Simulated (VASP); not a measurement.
# Au in VASP: electric field gradients with PBE

Aim: the electric field gradients of Au with PBE.

All numbers are computed with VASP 6.6.1; they aren't measurements. Logs are shortened: lines on timing, memory, paths and dates and some standing lists are left out, and cuts for length are marked.

## Step 1: The cell of the first run

The cell holds a slab with vacuum, 5 atoms: a = 2.878 Å, b = 2.878 Å, c = 23.399 Å, α = 90.00°, β = 90.00°, γ = 60.00°.

## Step 2: Electric field gradients, PBE

File INCAR:

```
SYSTEM = Au
PREC = Accurate
ENCUT = 520
EDIFF = 1E-8
ISMEAR = -1
SIGMA = 0.05
LREAL = .False.
LASPH = .True.
NELM = 80
ALGO = Normal
ISIF = 2
LWAVE = .False.
LCHARG = .False.
GGA = PE
LEFG = .True.
NBANDS = 36
```

File KPOINTS:

```
regular mesh
0
Gamma
  18 18 1
  0 0 0
```

File POSCAR:

```
Au
1.0
    2.8779245994      0.0000000000      0.0000000000
    1.4389622997      2.4923558133      0.0000000000
    0.0000000000      0.0000000000     23.3992623824
Au
5
Direct
    0.0000000000      0.0000000000      0.7077789105
    0.6666666667      0.6666666667      0.6004226350
    0.3333333333      0.3333333333      0.5000000000
    0.0000000000      0.0000000000      0.3995773650
    0.6666666667      0.6666666667      0.2922210895
```

Potentials or basis: VASP PAW PBE potentials, release 64 (Au).

Command:

```sh
$ cat potpaw_PBE.64/Au/POTCAR > POTCAR
$ mpirun -np 1 vasp_std > vasp.out
```

OUTCAR:

```text
SYSTEM = Au
   PREC = Accurate
   ENCUT = 520
   EDIFF = 1E-8
   ISMEAR = -1
   LREAL = .False.
   LASPH = .True.
   NELM = 80
   ISIF = 2
   GGA = PE

 ion  position               nearest neighbor table
   1  0.000  0.000  0.708-   2 3.01   2 3.01   2 3.01
   2  0.667  0.667  0.600-   3 2.88   3 2.88   3 2.88   1 3.01   1 3.01   1 3.01
   3  0.333  0.333  0.500-   4 2.88   2 2.88   2 2.88   4 2.88   4 2.88   2 2.88
   4  0.000  0.000  0.400-   3 2.88   3 2.88   3 2.88   5 3.01   5 3.01   5 3.01
   5  0.667  0.667  0.292-   4 3.01   4 3.01   4 3.01

  LATTYP: Found a hexagonal cell.
 ALAT       =     2.8779245994
 C/A-ratio  =     8.1306030002

  Lattice vectors:

 A1 = (  -1.4389622997,  -2.4923558133,   0.0000000000)
 A2 = (   2.8779245994,   0.0000000000,   0.0000000000)
 A3 = (   0.0000000000,   0.0000000000,  23.3992623824)

Analysis of symmetry for initial positions (statically):
=====================================================================
 Subroutine PRICEL returns:
 Original cell was already a primitive cell.

 Routine SETGRP: Setting up the symmetry group for a
 hexagonal supercell.

 Subroutine GETGRP returns: Found 12 space group operations
 (whereof  6 operations were pure point group operations)
 out of a pool of 24 trial point group operations.

The static configuration has the point symmetry C_3v.
 The point group associated with its full space group is D_3d.

Analysis of symmetry for dynamics (positions and initial velocities):
=====================================================================
 Subroutine PRICEL returns:
 Original cell was already a primitive cell.

 Routine SETGRP: Setting up the symmetry group for a
 hexagonal supercell.

 Subroutine GETGRP returns: Found 12 space group operations
 (whereof  6 operations were pure point group operations)
 out of a pool of 24 trial point group operations.

The dynamic configuration has the point symmetry C_3v.
 The point group associated with its full space group is D_3d.

 Subroutine INISYM returns: Found 12 space group operations
 (whereof  6 operations are pure point group operations),
 and found     1 'primitive' translations

----------------------------------------------------------------------------------------

                                     Primitive cell

  volume of cell :     167.8385

  direct lattice vectors                    reciprocal lattice vectors
     2.877924599  0.000000000  0.000000000     0.347472620 -0.200613411  0.000000000
     1.438962300  2.492355813  0.000000000     0.000000000  0.401226821  0.000000000
     0.000000000  0.000000000 23.399262382     0.000000000  0.000000000  0.042736390

  length of vectors
     2.877924599  2.877924599 23.399262382     0.401226821  0.401226821  0.042736390

  position of ions in fractional coordinates (direct lattice)
     0.000000000  0.000000000  0.707778910
     0.666666667  0.666666667  0.600422635
     0.333333333  0.333333333  0.500000000
     0.000000000  0.000000000  0.399577365
     0.666666667  0.666666667  0.292221090

  ion indices of the primitive-cell ions
   primitive index   ion index
                 1           1
                 2           2
                 3           3
                 4           4
                 5           5

----------------------------------------------------------------------------------------

 KPOINTS: regular mesh

Automatic generation of k-mesh.
 Grid dimensions read from file:
 generate k-points for:   18   18    1

 Generating k-lattice:

  Cartesian coordinates                     Fractional coordinates (reciprocal lattice)
     0.019304034 -0.011145189  0.000000000     0.055555556  0.000000000  0.000000000
     0.000000000  0.022290379  0.000000000     0.000000000  0.055555556  0.000000000
     0.000000000  0.000000000  0.042736390     0.000000000  0.000000000  1.000000000

[... 48 lines left out ...]
   ISTART =      0    job   : 0-new  1-cont  2-samecut
   ICHARG =      2    charge: 1-file 2-atom 10-const
   ISPIN  =      1    spin polarized calculation?
   LNONCOLLINEAR =      F non collinear calculations
   LSORBIT =      F    spin-orbit coupling
   LASPH  =      T    aspherical Exc in radial PAW
   ENCUT  =  520.0 eV  38.22 Ry    6.18 a.u.   5.35  5.35 43.51*2*pi/ulx,y,z
   NELM   =     80;   NELMIN=  2; NELMDL= -5     # of ELM steps
   EDIFF  = 0.1E-07   stopping-criterion for ELM
   LREAL  =      F    real-space projection
   EDIFFG = 0.1E-06   stopping-criterion for IOM
   NSW    =      0    number of steps for IOM
   IBRION =     -1    ionic relax: 0-MD 1-quasi-New 2-CG
   NFREE  =      0    steps in history (QN), initial steepest desc. (CG)
   ISIF   =      2    stress and relaxation
   ISYM   =      2    0-nonsym 1-usesym 2-fastsym
   POTIM  = 0.5000    time-step for ionic-motion
   TEBEG  =    0.0;   TEEND  =   0.0 temperature during run
   PSTRESS=    0.0 pullay stress
   NELECT =      55.0000    total number of electrons
   NUPDOWN=      -1.0000    fix difference up-down
   EMIN   =  10.00;   EMAX   =-10.00  energy-range for DOS
   EFERMI =   0.00;   METHOD = LEGACY
   ISMEAR =    -1;   SIGMA  =   0.05  broadening in eV -4-tet -1-fermi 0-gaus
   EFERMI_NEDOS =   21; number of points for ismear=-14 and -15
   IALGO  =     38    algorithm
   IMIX   =      4    mixing-type and parameters
     AMIX     =   0.40;   BMIX     =  1.00
     AMIX_MAG =   1.60;   BMIX_MAG =  1.00
  volume/ion in A,a.u.               =      33.57       226.53
  Fermi-wavevector in a.u.,A,eV,Ry     =   1.128665  2.132868 17.332264  1.273885
  Thomas-Fermi vector in A             =   2.265356
   LORBIT       =      0    0 simple, 1 ext, 2 COOP (PROOUT), +10 PAW based schemes
   GGA     = PE    functional components
   LHFCALC =     F    Hartree Fock is set to
   AEXX    =    0.0000 exact exchange contribution
   IVDW    =     0    specifies the selected vdW correction
   LEPSILON=     F    determine dielectric tensor
   LRPA    =     F    only Hartree local field effects (RPA)
 non-spin polarized calculation
  energy-cutoff  :      520.00
  volume of cell :      167.84
 maximum number of plane-waves:      4575
 NGX is ok and might be reduce to    24
   NGX = 11   NGY = 11   NGZ = 87

 number of electron      55.0000004 magnetization

 Free energy of the ion-electron system (eV)
  ---------------------------------------------------
  ext. energy  EPLUGINS =         0.00000000
  ---------------------------------------------------
  free energy    TOTEN  =       -15.46269238 eV

  energy without entropy =      -15.44165569  energy(sigma->0) =      -15.45217404

 E-fermi :   2.1642     XC(G=0):  -7.2173

 val. band max:        2.1455232249   @ k =   0.4444   0.1111   0.0000
 cond. band min:       2.1915633519   @ k =   0.1667   0.0556   0.0000
 fundamental gap:      0.0460401270
 Fermi energy:         2.1641544239

 k-point     1 :       0.0000    0.0000    0.0000
  band No.  band energies     occupation
      1      -7.2671      2.00000
      2      -6.2560      2.00000
      3      -5.4218      2.00000
      4      -4.9103      2.00000
      5      -4.8689      2.00000
      6      -2.5679      2.00000
[... 925 lines left out ...]
     35       9.3601      0.00000
     36      10.0078      0.00000

 [... further k-points ...]

------------------------ aborting loop because EDIFF is reached ----------------------------------------

  FORCE on cell =-STRESS in cart. coord.  units (eV):
  Direction    XX          YY          ZZ          XY          YZ          ZX
  --------------------------------------------------------------------------------------
  -------------------------------------------------------------------------------------
  Total        0.5893754      0.5893754      1.7173911     -0.0000000     -0.0000000      0.0000000
  in kB        5.6261458      5.6261458     16.3941219     -0.0000000     -0.0000000      0.0000000
  external PRESSURE =       9.2154712 kB  Pullay stress =       0.0000000 kB

 VOLUME and BASIS-vectors are now :
 -----------------------------------------------------------------------------
  energy-cutoff  :      520.00
  volume of cell :      167.84
      direct lattice vectors                 reciprocal lattice vectors
     2.877924599  0.000000000  0.000000000     0.347472620 -0.200613411  0.000000000
     1.438962300  2.492355813  0.000000000     0.000000000  0.401226821  0.000000000
     0.000000000  0.000000000 23.399262382     0.000000000  0.000000000  0.042736390

 POSITION                                       TOTAL-FORCE (eV/Angst)
 -----------------------------------------------------------------------------------
      0.00000      0.00000     16.56150         0.000000     -0.000000     -0.013335
      2.87792      1.66157     14.04945        -0.000000      0.000000      0.406688
      1.43896      0.83079     11.69963        -0.000000      0.000000      0.000000
      0.00000      0.00000      9.34982         0.000000      0.000000     -0.406688
      2.87792      1.66157      6.83776        -0.000000     -0.000000      0.013335
 -----------------------------------------------------------------------------------
    total drift:                               -0.000000     -0.000000     -0.000000

  FREE ENERGIE OF THE ION-ELECTRON SYSTEM (eV)
  ---------------------------------------------------
  free  energy   TOTEN  =       -15.4626923848 eV

  energy  without entropy=      -15.4416556913  energy(sigma->0) =      -15.45217404

 Electric field gradients (V/A^2)
---------------------------------------------------------------------
 ion       V_xx      V_yy      V_zz      V_xy      V_xz      V_yz
---------------------------------------------------------------------
   1     -82.358   -82.358   164.716     0.000     0.000     0.000
   2     -24.559   -24.559    49.118     0.000    -0.000    -0.000
   3      -9.667    -9.668    19.335     0.000    -0.000    -0.000
   4     -24.559   -24.559    49.118     0.000    -0.000    -0.000
   5     -82.358   -82.358   164.716     0.000     0.000     0.000
---------------------------------------------------------------------

 Electric field gradients after diagonalization (V/A^2)
 (convention: |V_zz| > |V_xx| > |V_yy|)
----------------------------------------------------------------------
 ion       V_xx      V_yy      V_zz     asymmetry (V_yy - V_xx)/ V_zz
----------------------------------------------------------------------
   1     -82.358   -82.358   164.716       0.000
   2     -24.559   -24.559    49.118       0.000
   3      -9.668    -9.667    19.335       0.000
   4     -24.559   -24.559    49.118       0.000
   5     -82.358   -82.358   164.716       0.000
----------------------------------------------------------------------

           NMR quadrupolar parameters

 Cq : quadrupolar parameter    Cq=e*Q*V_zz/h
 eta: asymmetry parameters     (V_yy - V_xx)/ V_zz
 Q  : nuclear electric quadrupole moment in mb (millibarn)
----------------------------------------------------------------------
 ion       Cq(MHz)       eta       Q (mb)
----------------------------------------------------------------------
   1       0.398       0.000       1.000
   2       0.119       0.000       1.000
   3       0.047       0.000       1.000
   4       0.119       0.000       1.000
   5       0.398       0.000       1.000
----------------------------------------------------------------------
```

It took 6.2 min on 1 thread of Intel Xeon Platinum 8488C (Sapphire Rapids), shared host; peak memory 0.37 GiB.

Results:

```
Free energy                             : -15.4627 eV
Largest force                           : 0.407 eV/Å
Band gap on the k mesh                  : zero (an odd number of electrons rules out a gap without spin polarisation)
Largest electric field gradient by atom : Au +164.7, +49.1, +19.3 (each value once) V/Å²
```

Forces on the atoms (eV/Å):
```
Au   0.000  0.000 -0.013
Au   0.000  0.000  0.407
Au   0.000  0.000  0.000
Au   0.000  0.000 -0.407
Au   0.000  0.000  0.013
```

Electric field gradients, principal values (V/Å²):
| atom | least | middle | greatest (by size) |
| --- | --- | --- | --- |
| 1 Au | -82.358 | -82.358 | 164.716 |
| 2 Au | -24.559 | -24.559 | 49.118 |
| 3 Au | -9.667 | -9.668 | 19.335 |
| 4 Au | -24.559 | -24.559 | 49.118 |
| 5 Au | -82.358 | -82.358 | 164.716 |

Caveat: without QUAD_EFG the Cq values of the log hold for a quadrupole moment of 1 mb, not for the nuclei; spin-orbit coupling is left out, which moves the levels of the heavy elements.
